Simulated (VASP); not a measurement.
# TePd (Pm-3m) in VASP: settings compared, part 3 of 3

VASP 6.6.1. The steps go on from the part before.

**6. Single point, PBEsol+D3(BJ)**

This run uses another cell than the first one, of 18.90 Å³/atom.

INCAR reads:

```
  PREC = Accurate
  ENCUT = 500
  EDIFF = 1E-6
  ISMEAR = -1
  SIGMA = 0.05
  LREAL = False
  LASPH = True
  NELM = 120
  ALGO = Normal
  ISIF = 2
  LWAVE = False
  LCHARG = False
  GGA = PS
  IVDW = 12
  NBANDS = 15
  GGA_COMPAT = False
```

KPOINTS reads:

```
Automatic mesh
0
Gamma
  7 7 7
```

POSCAR reads:

```
TePd
1.0
    3.3561916799      0.0000000000      0.0000000000
    0.0000000000      3.3561916799      0.0000000000
    0.0000000000      0.0000000000      3.3561916799
Pd Te
1 1
Direct
    0.0000000000      0.0000000000      0.0000000000
    0.5000000000      0.5000000000      0.5000000000
```

Potentials or basis: VASP PAW PBE potentials, release 64 (Pd, Te).

On the command line:

```console
cat potpaw_PBE.64/Pd/POTCAR potpaw_PBE.64/Te/POTCAR > POTCAR
mpirun -np 1 vasp_std > vasp.out
```

OUTCAR:

```text
PREC = Accurate
   ENCUT = 500
   EDIFF = 1E-6
   ISMEAR = -1
   LREAL = False
   LASPH = True
   NELM = 120
   ISIF = 2
   GGA = PS
   IVDW = 12
 IVDW          = 12

 ion  position               nearest neighbor table
   1  0.000  0.000  0.000-   2 2.91   2 2.91   2 2.91   2 2.91   2 2.91   2 2.91   2 2.91   2 2.91

   2  0.500  0.500  0.500-   1 2.91   1 2.91   1 2.91   1 2.91   1 2.91   1 2.91   1 2.91   1 2.91

  LATTYP: Found a simple cubic cell.
 ALAT       =     3.3561916799

  Lattice vectors:

 A1 = (   3.3561916799,   0.0000000000,   0.0000000000)
 A2 = (   0.0000000000,   3.3561916799,   0.0000000000)
 A3 = (   0.0000000000,   0.0000000000,   3.3561916799)

Analysis of symmetry for initial positions (statically):
=====================================================================
 Subroutine PRICEL returns:
 Original cell was already a primitive cell.

 Routine SETGRP: Setting up the symmetry group for a
 simple cubic supercell.

 Subroutine GETGRP returns: Found 48 space group operations
 (whereof 48 operations were pure point group operations)
 out of a pool of 48 trial point group operations.

The static configuration has the point symmetry O_h .

Analysis of symmetry for dynamics (positions and initial velocities):
=====================================================================
 Subroutine PRICEL returns:
 Original cell was already a primitive cell.

 Routine SETGRP: Setting up the symmetry group for a
 simple cubic supercell.

 Subroutine GETGRP returns: Found 48 space group operations
 (whereof 48 operations were pure point group operations)
 out of a pool of 48 trial point group operations.

The dynamic configuration has the point symmetry O_h .

 Subroutine INISYM returns: Found 48 space group operations
 (whereof 48 operations are pure point group operations),
 and found     1 'primitive' translations

[... 114 lines left out ...]
   GGA     = PS    functional components
   LHFCALC =     F    Hartree Fock is set to
   AEXX    =    0.0000 exact exchange contribution
   IVDW    =    12    specifies the selected vdW correction
   LEPSILON=     F    determine dielectric tensor
   LRPA    =     F    only Hartree local field effects (RPA)
 non-spin polarized calculation
  energy-cutoff  :      500.00
  volume of cell :       37.80
 maximum number of plane-waves:       970
   NGX = 13   NGY = 13   NGZ = 13

 number of electron      15.9999997 magnetization

 Free energy of the ion-electron system (eV)
  ---------------------------------------------------
  ext. energy  EPLUGINS =         0.00000000
  ---------------------------------------------------
  free energy    TOTEN  =        -9.75155244 eV

  energy without entropy =       -9.74533903  energy(sigma->0) =       -9.74844574

 E-fermi :  11.1822     XC(G=0): -12.0101

 val. band max:       11.1726608697   @ k =   0.1429   0.1429   0.0000
 cond. band min:      11.3271817670   @ k =   0.2857   0.1429   0.1429
 fundamental gap:      0.1545208973
 Fermi energy:        11.1821997087

 k-point     1 :       0.0000    0.0000    0.0000
  band No.  band energies     occupation
      1      -3.6045      2.00000
      2       6.6982      2.00000
      3       6.6982      2.00000
      4       8.2580      2.00000
      5       8.2580      2.00000
      6       8.2580      2.00000
      7       9.9776      2.00000
      8       9.9776      2.00000
      9       9.9776      2.00000
     10      13.6514      0.00000
     11      17.4755      0.00000
     12      17.4755      0.00000
     13      25.0184      0.00000
     14      25.0184      0.00000
[... 329 lines left out ...]
      2       4.4754      2.00000
      3       4.4754      2.00000
      4       5.0397      2.00000
      5       8.7729      2.00000
      6       8.7729      2.00000
      7       9.8943      2.00000
      8      11.1065      1.63947
      9      11.1065      1.63947
     10      13.3058      0.00000
     11      13.3058      0.00000
     12      13.3319      0.00000
     13      16.5424      0.00000
     14      28.2484      0.00000
     15      28.2484      0.00000

------------------------ aborting loop because EDIFF is reached ----------------------------------------

 Edisp (eV)   -1.21101

 E8    (eV) :    -0.8171

  FORCE on cell =-STRESS in cart. coord.  units (eV):
  Direction    XX          YY          ZZ          XY          YZ          ZX
  --------------------------------------------------------------------------------------
  -------------------------------------------------------------------------------------
  Total      -0.22924    -0.22924    -0.22924     0.00000     0.00000     0.00000
  in kB      -9.71543    -9.71543    -9.71543     0.00000     0.00000     0.00000
  external pressure =       -9.72 kB  Pullay stress =        0.00 kB

 VOLUME and BASIS-vectors are now :
 -----------------------------------------------------------------------------
  energy-cutoff  :      500.00
  volume of cell :       37.80
      direct lattice vectors                 reciprocal lattice vectors
     3.356191680  0.000000000  0.000000000     0.297956760  0.000000000  0.000000000
     0.000000000  3.356191680  0.000000000     0.000000000  0.297956760  0.000000000
     0.000000000  0.000000000  3.356191680     0.000000000  0.000000000  0.297956760

 POSITION                                       TOTAL-FORCE (eV/Angst)
 -----------------------------------------------------------------------------------
      0.00000      0.00000      0.00000         0.000000      0.000000      0.000000
      1.67810      1.67810      1.67810         0.000000      0.000000      0.000000
 -----------------------------------------------------------------------------------
    total drift:                                0.000000      0.000000      0.000000

  FREE ENERGIE OF THE ION-ELECTRON SYSTEM (eV)
  ---------------------------------------------------
  free  energy   TOTEN  =       -10.9625637564 eV

  energy  without entropy=      -10.9563503481  energy(sigma->0) =      -10.95945705
```

stdout:

```text
POSCAR found type information on POSCAR PdTe
 POSCAR found :  2 types and       2 ions
 scaLAPACK will be used
 -----------------------------------------------------------------------------
|                                                                             |
|                                                                             |
|     You enforced a specific xc type in the INCAR file but a different       |
|     I HOPE YOU KNOW WHAT YOU ARE DOING!                                     |
|                                                                             |
 -----------------------------------------------------------------------------

 LDA part: xc-table for (Slater+PW92), standard interpolation
 POSCAR, INCAR and KPOINTS ok, starting setup
 FFT: planning ... GRIDC
 FFT: planning ... GRID_SOFT
 FFT: planning ... GRID
 WAVECAR not read
 entering main loop
```

It took 8.6 s on 1 thread of Intel Xeon 8481C, shared host; peak memory 0.15 GiB.

What came out:

```
Free energy                : -10.9626 eV
Pressure                   : -1.0 GPa
Band gap on the k mesh     : zero (bands 8 and 9 overlap by 3.31 eV)
Dispersion energy per atom : -0.606 eV
```

Caveat: three body term missing; the PAW data sets were made with another functional, which shifts forces and pressure a little; spin-orbit coupling is left out, which moves the levels of the heavy elements.

**7. Overview**

```csv
level,cell,gap on the mesh (eV),pressure (GPa)
PBEsol,"a = 3.392 Å, 2 atoms",none,0.0
PBEsol+D3(BJ),"a = 3.348 Å, 2 atoms",none,0.0
PBE,"a = 3.557 Å, 2 atoms",none,-7.5
PBE,"a = 3.607 Å, 2 atoms",none,-9.7
PBEsol+D3(BJ),"a = 3.356 Å, 2 atoms",none,-1.0
```

Alike in all rows: task single point; potentials or basis VASP PAW PBE potentials, release 64 (Pd, Te); no spin polarisation; k mesh 7 × 7 × 7; cutoff (eV) 500; smearing fermi-dirac 0.05 eV.

Caveats: spin-orbit coupling is left out, which moves the levels of the heavy elements; the PAW data sets were made with another functional, which shifts forces and pressure a little (at least some runs); the cell stands under tension (at least some runs); three body term missing (at least some runs).

Total energies depend on the potentials used, so only differences within one code and one set of settings carry meaning.

The gap in the log of VASP goes by the Fermi energy; the results here count the filled bands.